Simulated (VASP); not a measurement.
VASP runs on ZrH₂ share one base input (PBE GGA, plane waves, VASP's PBE PAW potentials (set 64)) and change the settings named in each case.

### INCAR
```
SYSTEM=ZrH2
PREC=Accurate; ENCUT=300; LREAL=F
LASPH=T
EDIFF=1E-6; NELM=100; ALGO=Normal
LMAXMIX=4
ISMEAR=-1; SIGMA=0.1
GGA=PE
ISIF=2
LWAVE=F; LCHARG=F
```

**KPOINTS**
```
Automatic mesh
0
Gamma
12 12 1
0 0 0
```

POSCAR:
```
ZrH2
1
    3.0448080000     0.0000000000     0.0000000000
   -1.5224030000     2.6368810000     0.0000000000
    0.0000000000     0.0000000000    16.8770960000
Zr H
1 2
Direct
  0.6666670000   0.3333330000   0.5000000000
  0.3333330000   0.6666670000   0.4147630000
  0.3333330000   0.6666670000   0.5852370000
```

POTCAR, in this order: Zr_sv H (PBE.64 set). Program: vasp_std.

| change | E(σ→0) (eV/atom) | largest force (eV/Å) | gap on the mesh (eV) | −TS (eV) |
|---|---|---|---|---|
| base run | -5.0432 | 0.784 | 0.13 | -0.0374 |
| GGA removed, POTCAR Zr_sv H (LDA.64 set) | -5.3488 | 0.894 | 0.08 | -0.0411 |
| GGA_COMPAT = .FALSE., LNONCOLLINEAR = .TRUE., LSORBIT = .TRUE., MAGMOM = 0.0 0.0 0.0 0.0 0.0 0.0 0.0 0.0 0.0, program vasp_ncl | -5.0665 | 0.784 | 0.10 | -0.0374 |
| KPOINTS 6×6×1 Γ-centred mesh | -5.0473 | 0.807 | 0.28 | -0.0259 |
The gaps aren't converged: from the 6×6 to the 12×12 mesh the PBE value falls from 0.28 to 0.13 eV, so the sheet may have no gap at all, and the small gap differences between the other rows show no reliable trend. Energies of different potentials or functionals have different zeros.  The cell holds a wide vacuum, so values per volume refer to the whole cell.

Left out are runs that ran out of time, are held back, or changed the cell or the kind of run, fixed moments of cells without a moment, rows past the twelfth, gaps on odd meshes, pressures of charged cells and columns that move by less than the noise.

The cell is a hypothetical single sheet of ZrH₂ with vacuum, from a generated structure that wasn't relaxed, and was run without spin polarisation.
